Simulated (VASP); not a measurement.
# ZnBr2 (R3m) in VASP: notebook, part 2 of 2

VASP 6.6.1. Earlier steps stand in the parts before.

### 5 Single point, PBEsol

Contents of INCAR:

```
SYSTEM = ZnBr2
PREC     = Accurate       ! precision mode
ENCUT    = 500            ! plane-wave cutoff, eV
EDIFF    = 1E-6           ! SCF threshold, eV
ISMEAR   = -1             ! smearing method
SIGMA    = 0.001          ! smearing width, eV
LREAL    = .False.        ! projectors in reciprocal space
LASPH    = .True.         ! aspherical terms in the spheres
NELM     = 120            ! most SCF steps
ALGO     = Normal         ! electronic algorithm
ISIF     = 2              ! what is computed and relaxed
LWAVE    = .False.        ! write WAVECAR
LCHARG   = .False.        ! write CHGCAR
GGA      = PS             ! functional
NBANDS   = 20             ! bands
GGA_COMPAT= .False.
```

Contents of KPOINTS:

```
regular mesh
0
Gamma
  6 6 6
  0 0 0
```

Contents of POSCAR:

```
ZnBr2
1.0
    1.8140475653      1.0473408502      6.5474462618
   -1.8140475653      1.0473408502      6.5474462618
    0.0000000000     -2.0946817003      6.5474462618
Zn Br
1 2
Direct
    0.0000027670      0.0000027670      0.0000027670
    0.4164380183      0.4164380183      0.4164380183
    0.2502258815      0.2502258815      0.2502258815
```

Potentials or basis: VASP PAW PBE potentials, release 64 (Zn, Br).

The run is started by

```
> cat potpaw_PBE.64/Zn/POTCAR potpaw_PBE.64/Br/POTCAR > POTCAR
> mpirun -np 1 vasp_std > vasp.out
```

OUTCAR:

```text
SYSTEM = ZnBr2
   PREC = Accurate
   ENCUT = 500
   EDIFF = 1E-6
   ISMEAR = -1
   LREAL = .False.
   LASPH = .True.
   NELM = 120
   ISIF = 2
   GGA = PS

 ion  position               nearest neighbor table
   1  0.000  0.000  0.000-   2 2.66   2 2.66   2 2.66   3 2.66   3 2.66   3 2.66
   2  0.416  0.416  0.416-   1 2.66   1 2.66   1 2.66
   3  0.250  0.250  0.250-   1 2.66   1 2.66   1 2.66

  LATTYP: Found a trigonal (rhomboedric) cell.
 ALAT       =     6.8743540771
 COS(alpha) =     0.8607280869

  Lattice vectors:

 A1 = (   1.8140475653,   1.0473408502,   6.5474462618)
 A2 = (  -1.8140475653,   1.0473408502,   6.5474462618)
 A3 = (   0.0000000000,  -2.0946817003,   6.5474462618)

Analysis of symmetry for initial positions (statically):
=====================================================================
 Subroutine PRICEL returns:
 Original cell was already a primitive cell.

 Routine SETGRP: Setting up the symmetry group for a
 trigonal (rhombohedral) supercell.

[... 158 lines left out ...]

 Free energy of the ion-electron system (eV)
  ---------------------------------------------------
  ext. energy  EPLUGINS =         0.00000000
  ---------------------------------------------------
  free energy    TOTEN  =        -7.19551172 eV

  energy without entropy =       -7.19551172  energy(sigma->0) =       -7.19551172

 E-fermi :   0.8128     XC(G=0):  -9.2661

 val. band max:        0.7716452626   @ k =   0.5000   0.5000   0.5000
 cond. band min:       2.9516991559   @ k =   0.0000   0.0000   0.0000
 fundamental gap:      2.1800538933
 Fermi energy:         0.8127769758

 k-point     1 :       0.0000    0.0000    0.0000
  band No.  band energies     occupation
      1     -13.9720      2.00000
      2     -13.1946      2.00000
      3      -5.3294      2.00000
      4      -5.1987      2.00000
      5      -5.1987      2.00000
      6      -5.0728      2.00000
[... 541 lines left out ...]
     19      10.5424      0.00000
     20      11.6452      0.00000

 [... further k-points ...]
[... 5 lines left out ...]
  --------------------------------------------------------------------------------------
  -------------------------------------------------------------------------------------
  Total       -0.1541912     -0.1541912     -0.0808219     -0.0000000     -0.0000000      0.0000000
  in kB       -3.3098645     -3.3098645     -1.7349209     -0.0000000     -0.0000000      0.0000000
  external PRESSURE =      -2.7848833 kB  Pullay stress =       0.0000000 kB

 VOLUME and BASIS-vectors are now :
 -----------------------------------------------------------------------------
  energy-cutoff  :      500.00
  volume of cell :       74.64
      direct lattice vectors                 reciprocal lattice vectors
     1.814047565  1.047340850  6.547446262     0.275626731  0.159133167  0.050910434
    -1.814047565  1.047340850  6.547446262    -0.275626731  0.159133167  0.050910434
     0.000000000 -2.094681700  6.547446262     0.000000000 -0.318266334  0.050910434

 POSITION                                       TOTAL-FORCE (eV/Angst)
 -----------------------------------------------------------------------------------
      0.00000      0.00000      0.00005         0.000000      0.000000      0.000245
      0.00000      0.00000      8.17982         0.000000     -0.000000     -0.099591
      0.00000      0.00000      4.91502         0.000000      0.000000      0.099346
 -----------------------------------------------------------------------------------
    total drift:                                0.000000      0.000000     -0.000037

  FREE ENERGIE OF THE ION-ELECTRON SYSTEM (eV)
  ---------------------------------------------------
  free  energy   TOTEN  =        -7.1955117241 eV

  energy  without entropy=       -7.1955117241  energy(sigma->0) =       -7.19551172
```

Run time: 2 min. Hardware: 1 thread of Intel Xeon (Emerald Rapids), shared host; peak memory 0.35 GiB.

Results:

| Item | Value |
| --- | --- |
| Free energy | -7.1955 eV |
| Pressure | -0.3 GPa |
| Largest force | 0.100 eV/Å |
| Band gap on the k mesh | 2.18 eV (least direct gap 2.28 eV) |

Forces in eV/Å, atoms in the order of the input:
```
Zn   0.000  0.000  0.000
Br   0.000  0.000 -0.100
Br   0.000  0.000  0.099
```

Caveat: the PAW data sets were made with another functional, which shifts forces and pressure a little.

### 6 Single point, PBEsol+D3(BJ)

Contents of INCAR:

```
SYSTEM = ZnBr2
ALGO = Normal
EDIFF = 1E-6
ENCUT = 500
GGA = PS
GGA_COMPAT = .FALSE.
ISIF = 2
ISMEAR = 0
IVDW = 12
LASPH = .TRUE.
LCHARG = .TRUE.
LELF = .TRUE.
LREAL = .FALSE.
LVHAR = .TRUE.
LWAVE = .FALSE.
NBANDS = 20
NELM = 120
PREC = Accurate
SIGMA = 0.01
```

Contents of KPOINTS:

```
k-points
0
G
  6 6 6
  0 0 0
```

POSCAR is that of step 5.

Potentials or basis: VASP PAW PBE potentials, release 64 (Zn, Br).

The run is started by

```
> cat potpaw_PBE.64/Zn/POTCAR potpaw_PBE.64/Br/POTCAR > POTCAR
> mpirun -np 1 vasp_std > vasp.out
```

Wall time 1.9 min (1 thread of Intel Xeon 8481C, shared host); peak memory 0.36 GiB.

Results (log left out):

```yaml
Free_energy: -7.8978 eV
Pressure: -1.8 GPa
Largest_force: 0.094 eV/Å
Band_gap_on_the_k_mesh: 2.18 eV (least direct gap 2.28 eV)
Dispersion_energy_per_atom: -0.234 eV
```

Forces in eV/Å, atoms in the order of the input:
```
Zn   0.000  0.000  0.000
Br   0.000  0.000 -0.094
Br   0.000  0.000  0.094
```

Stress tensor (GPa, compression positive):
```
-1.86  0.00  0.00
 0.00 -1.86  0.00
 0.00  0.00 -1.72
```

Levels at points of the mesh, in eV from the valence-band top:
| k point | band 9 | band 10 | band 11 | band 12 | band 13 | band 14 | band 15 | band 16 | band 17 | band 18 |
| --- | --- | --- | --- | --- | --- | --- | --- | --- | --- | --- |
| (0.00, 0.00, 0.00) | -0.69 | -0.42 | -0.42 | -0.10 | -0.10 | 2.18 | 6.23 | 7.97 | 7.97 | 8.68 |
| (0.50, 0.00, 0.00) | -3.43 | -2.99 | -1.50 | -0.68 | -0.29 | 2.53 | 4.60 | 6.60 | 8.36 | 8.98 |
| (0.50, 0.50, 0.00) | -3.50 | -2.82 | -1.65 | -0.74 | -0.47 | 2.89 | 4.93 | 6.63 | 7.83 | 8.25 |
| (0.50, 0.50, 0.50) | -2.13 | -0.50 | -0.50 | 0.00 | 0.00 | 3.21 | 5.71 | 7.91 | 7.91 | 8.85 |

Caveat: the PAW data sets were made with another functional, which shifts forces and pressure a little. A k mesh can miss the band edges.

### 7 Overview

```csv
level,k mesh,smearing,gap on the mesh (eV),pressure (GPa),largest force (eV/Å)
PBE,4 × 4 × 4,gaussian 0.01 eV,2.29,2.8,0.13
PBEsol,2 × 2 × 2,gaussian 0.01 eV,2.04,5.2,0.11
PBEsol+D4,6 × 6 × 6,gaussian 0.01 eV,2.18,-1.3,0.10
PBEsol,6 × 6 × 6,fermi-dirac 0.001 eV,2.18,-0.3,0.10
PBEsol+D3(BJ),6 × 6 × 6,gaussian 0.01 eV,2.18,-1.8,0.09
```

Alike in all rows: task single point; potentials or basis VASP PAW PBE potentials, release 64 (Zn, Br); no spin polarisation; cell as given; cutoff (eV) 500.

Caveats: some runs use coarse meshes; the PAW data sets were made with another functional, which shifts forces and pressure a little (at least some runs).

Total energies depend on the potentials used, so only differences within one code and one set of settings carry meaning.
